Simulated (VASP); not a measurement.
# KSc (P1) in VASP: single point with r2SCAN

Aim: the single point of KSc with r2SCAN.

Everything below comes from runs of VASP 6.6.1. Logs are shortened: lines on timing, memory, paths and dates and some standing lists are left out, and cuts for length are marked.

## 1. Starting point

The typed cell holds 2 atoms: a = 4.269 Å, b = 4.289 Å, c = 4.129 Å, α = 60.47°, β = 60.20°, γ = 60.84°.

The cell was built by a generator and needn't be a form met in nature.

## 2. Single point, r2SCAN

Input file POSCAR:

```
KSc
1.0
   -0.0454826600      3.0048872700      3.0322061400
    3.0161138200     -0.0623046900      3.0490281700
    2.9167468800      2.9223423600      0.0370622500
Sc K
1 1
Direct
    0.9933310000      0.0011020000      0.0265190000
    0.4902600000      0.4963380000      0.5120180000
```

Input file INCAR.step1:

```
SYSTEM = KSc
PREC = Accurate
ENCUT = 520
ISMEAR = -5
SIGMA = 0.1
LREAL = .FALSE.
LASPH = .TRUE.
NELM = 100
NBANDS = 17
GGA = PE
ALGO = Normal
EDIFF = 1E-4
LWAVE = .TRUE.
LCHARG = .FALSE.
```

Input file INCAR.step2:

```
SYSTEM = KSc
PREC = Accurate
ENCUT = 520
EDIFF = 1E-6
ISMEAR = -5
SIGMA = 0.1
LREAL = .FALSE.
LASPH = .TRUE.
NELM = 100
ALGO = Normal
ISIF = 2
LWAVE = .FALSE.
LCHARG = .FALSE.
METAGGA = R2SCAN
LMIXTAU = .TRUE.
NBANDS = 17
ISTART = 1
```

Input file KPOINTS:

```
regular mesh
0
G
  5 5 5
  0 0 0
```

Potentials or basis: VASP PAW PBE potentials, release 64 (Sc_sv, K_sv).

Command:

```
cat potpaw_PBE.64/Sc_sv/POTCAR potpaw_PBE.64/K_sv/POTCAR > POTCAR
cp INCAR.step1 INCAR
mpirun -np 1 vasp_std > vasp.out
cp INCAR.step2 INCAR
mpirun -np 1 vasp_std > vasp.out
```

OUTCAR:

```text
SYSTEM = KSc
   PREC = Accurate
   ENCUT = 520
   EDIFF = 1E-6
   ISMEAR = -5
   LREAL = .FALSE.
   LASPH = .TRUE.
   NELM = 100
   ISIF = 2
   METAGGA = R2SCAN
   ISTART = 1

 ion  position               nearest neighbor table
   1  0.993  0.001  0.027-   2 2.94   2 2.95   2 3.00   2 3.05   2 3.05   2 3.05
   2  0.490  0.496  0.512-   1 2.94   1 2.95   1 3.00   1 3.05   1 3.05   1 3.05

  LATTYP: Found a triclinic cell.
 ALAT       =     4.2133720975
 B/A-ratio  =     1.0132396534
 C/A-ratio  =     1.0066649044
 COS(alpha) =     0.0088280991
 COS(beta)  =     0.4745475981
 COS(gamma) =     0.5261787418

  Lattice vectors:

 A1 = (   2.9622295400,  -0.0825449100,  -2.9951438900)
 A2 = (   0.0454826600,  -3.0048872700,  -3.0322061400)
 A3 = (  -0.0993669400,   2.9846470500,  -3.0119659200)

Analysis of symmetry for initial positions (statically):
=====================================================================
 Subroutine PRICEL returns:
 Original cell was already a primitive cell.

 Routine SETGRP: Setting up the symmetry group for a
 triclinic supercell.

 Subroutine GETGRP returns: Found  1 space group operations
 (whereof  1 operations were pure point group operations)
 out of a pool of  2 trial point group operations.

The static configuration has the point symmetry C_1 .

Analysis of symmetry for dynamics (positions and initial velocities):
=====================================================================
 Subroutine PRICEL returns:
 Original cell was already a primitive cell.

 Routine SETGRP: Setting up the symmetry group for a
 triclinic supercell.

 Subroutine GETGRP returns: Found  1 space group operations
 (whereof  1 operations were pure point group operations)
 out of a pool of  2 trial point group operations.

The dynamic configuration has the point symmetry C_1 .

 Subroutine INISYM returns: Found  1 space group operations
 (whereof  1 operations are pure point group operations),
 and found     1 'primitive' translations

----------------------------------------------------------------------------------------

                                     Primitive cell

  volume of cell :      54.0699

  direct lattice vectors                    reciprocal lattice vectors
    -0.045482660  3.004887270  3.032206140    -0.164834967  0.162409332  0.166374286
     3.016113820 -0.062304690  3.049028170     0.161823371 -0.163600457  0.164553815
[... 80 lines left out ...]
   ICHARG =      0    charge: 1-file 2-atom 10-const
   ISPIN  =      1    spin polarized calculation?
   LNONCOLLINEAR =      F non collinear calculations
   LSORBIT =      F    spin-orbit coupling
   LASPH  =      T    aspherical Exc in radial PAW
   ENCUT  =  520.0 eV  38.22 Ry    6.18 a.u.   7.94  7.98  7.68*2*pi/ulx,y,z
   NELM   =    100;   NELMIN=  2; NELMDL=  0     # of ELM steps
   EDIFF  = 0.1E-05   stopping-criterion for ELM
   LREAL  =      F    real-space projection
   EDIFFG = 0.1E-04   stopping-criterion for IOM
   NSW    =      0    number of steps for IOM
   IBRION =     -1    ionic relax: 0-MD 1-quasi-New 2-CG
   NFREE  =      0    steps in history (QN), initial steepest desc. (CG)
   ISIF   =      2    stress and relaxation
   ISYM   =      2    0-nonsym 1-usesym 2-fastsym
   POTIM  = 0.5000    time-step for ionic-motion
   TEBEG  =    0.0;   TEEND  =   0.0 temperature during run
   PSTRESS=    0.0 pullay stress
   NELECT =      20.0000    total number of electrons
   NUPDOWN=      -1.0000    fix difference up-down
   EMIN   =  10.00;   EMAX   =-10.00  energy-range for DOS
   EFERMI =   0.00;   METHOD = LEGACY
   ISMEAR =    -5;   SIGMA  =   0.10  broadening in eV -4-tet -1-fermi 0-gaus
   EFERMI_NEDOS =   21; number of points for ismear=-14 and -15
   IALGO  =     38    algorithm
   IMIX   =      4    mixing-type and parameters
     AMIX     =   0.40;   BMIX     =  1.00
     AMIX_MAG =   1.60;   BMIX_MAG =  1.00
  volume/ion in A,a.u.               =      27.03       182.44
  Fermi-wavevector in a.u.,A,eV,Ry     =   1.175167  2.220744 18.789884  1.381017
  Thomas-Fermi vector in A             =   2.311552
   LORBIT       =      0    0 simple, 1 ext, 2 COOP (PROOUT), +10 PAW based schemes
   METAGGA = R2SCAN    functional components
   LHFCALC =     F    Hartree Fock is set to
   AEXX    =    0.0000 exact exchange contribution
   IVDW    =     0    specifies the selected vdW correction
   LEPSILON=     F    determine dielectric tensor
   LRPA    =     F    only Hartree local field effects (RPA)
 non-spin polarized calculation
 Fermi weights with tetrahedron method with Bloechl corrections
  energy-cutoff  :      520.00
  volume of cell :       54.07
 maximum number of plane-waves:      1469
   NGX = 15   NGY = 15   NGZ = 15

 number of electron      20.0000000 magnetization

 Free energy of the ion-electron system (eV)
  ---------------------------------------------------
  ext. energy  EPLUGINS =         0.00000000
  ---------------------------------------------------
  free energy    TOTEN  =       -14.13446678 eV

  energy without entropy =      -14.13446678  energy(sigma->0) =      -14.13446678

 E-fermi :   3.0599     XC(G=0):  -9.6849

 val. band max:        3.1570959773   @ k =  -0.0000  -0.4000   0.4000
 cond. band min:       2.9376272295   @ k =   0.0000   0.0000   0.0000
 fundamental gap:     -0.2194687477
 Fermi energy:         3.0598767478

 k-point     1 :       0.0000    0.0000    0.0000
  band No.  band energies     occupation
      1     -49.6068      2.00000
      2     -29.5128      2.00000
      3     -27.3110      2.00000
      4     -27.2873      2.00000
      5     -27.2640      2.00000
      6     -12.2927      2.00000
[... 457 lines left out ...]
      4     -27.2905      2.00000
      5     -27.2734      2.00000
      6     -12.4814      2.00000
[... 9 lines left out ...]
     16       7.5916      0.00000
     17       7.8285      0.00000

 [... further k-points ...]
[... 5 lines left out ...]
  --------------------------------------------------------------------------------------
  -------------------------------------------------------------------------------------
  Total        2.7840558      2.7213182      2.3839134     -0.2219709      0.0113941      0.0842574
  in kB       82.4959833     80.6369665     70.6391285     -6.5773486      0.3376242      2.4966811
  external PRESSURE =      77.9240261 kB  Pullay stress =       0.0000000 kB

 VOLUME and BASIS-vectors are now :
 -----------------------------------------------------------------------------
  energy-cutoff  :      520.00
  volume of cell :       54.07
      direct lattice vectors                 reciprocal lattice vectors
    -0.045482660  3.004887270  3.032206140    -0.164834967  0.162409332  0.166374286
     3.016113820 -0.062304690  3.049028170     0.161823371 -0.163600457  0.164553815
     2.916746880  2.922342360  0.037062250     0.172941014  0.171706504 -0.167565412

 POSITION                                       TOTAL-FORCE (eV/Angst)
 -----------------------------------------------------------------------------------
      0.03549      3.06228      3.01633        -0.043867     -0.038689     -0.008081
      2.96814      2.93854      3.01889         0.043867      0.038689      0.008081
 -----------------------------------------------------------------------------------
    total drift:                               -0.000009     -0.000106      0.000353

  FREE ENERGIE OF THE ION-ELECTRON SYSTEM (eV)
  ---------------------------------------------------
  free  energy   TOTEN  =       -14.1344667842 eV

  energy  without entropy=      -14.1344667842  energy(sigma->0) =      -14.13446678
```

OSZICAR.step1:

```text
N       E                     dE             d eps       ncg     rms          rms(c)
DAV:   1     0.176407021918E+03    0.17641E+03   -0.93223E+03  2142   0.115E+03
DAV:   2     0.631902691621E+01   -0.17009E+03   -0.16677E+03  2174   0.362E+02
DAV:   3    -0.424586643258E+01   -0.10565E+02   -0.10453E+02  3483   0.846E+01
DAV:   4    -0.504076111912E+01   -0.79489E+00   -0.79198E+00  3182   0.154E+01
DAV:   5    -0.508366295238E+01   -0.42902E-01   -0.42853E-01  3641   0.290E+00    0.122E+01
DAV:   6    -0.413035602454E+01    0.95331E+00   -0.34070E+00  2769   0.151E+01    0.464E+00
DAV:   7    -0.410304985723E+01    0.27306E-01   -0.77226E-02  2957   0.199E+00    0.256E+00
DAV:   8    -0.409730332865E+01    0.57465E-02   -0.37586E-02  3442   0.163E+00    0.288E-01
DAV:   9    -0.409695491653E+01    0.34841E-03   -0.62470E-03  2793   0.725E-01    0.166E-01
DAV:  10    -0.409681467128E+01    0.14025E-03   -0.79953E-04  3177   0.268E-01    0.432E-02
DAV:  11    -0.409688628332E+01   -0.71612E-04   -0.15866E-04  1493   0.102E-01
   1 F= -.40968863E+01 E0= -.40968863E+01  d E =0.000000E+00
```

Run time: 2.2 min. Hardware: 1 thread of Intel Xeon Platinum 8375C at 2.90GHz (Ice Lake), shared host; peak memory 0.22 GiB.

Results:

```yaml
Free_energy: -14.1345 eV
Pressure: 7.8 GPa
Largest_force: 0.059 eV/Å
Band_gap_on_the_k_mesh: none (metal or under the smearing width)
```

Forces in eV/Å, atoms in the order of the input:
```
Sc  -0.044 -0.039 -0.008
K    0.044  0.039  0.008
```

Stress tensor (GPa, compression positive):
```
 8.25 -0.66  0.25
-0.66  8.06  0.03
 0.25  0.03  7.06
```

Levels at points of the mesh, in eV from the Fermi level:
```
           k point  band 7  band 8  band 9  band 10  band 11  band 12  band 13  band 14
(0.00, 0.00, 0.00)  -15.31  -15.30   -4.00    -0.22    -0.12     0.14     0.46     0.49
```

Caveat: the k mesh is coarse (spacing up to 0.37 Å⁻¹), so the values aren't converged; the PAW data sets were made with another functional, which shifts forces and pressure a little; tetrahedron occupations give inexact forces and stress in metals.
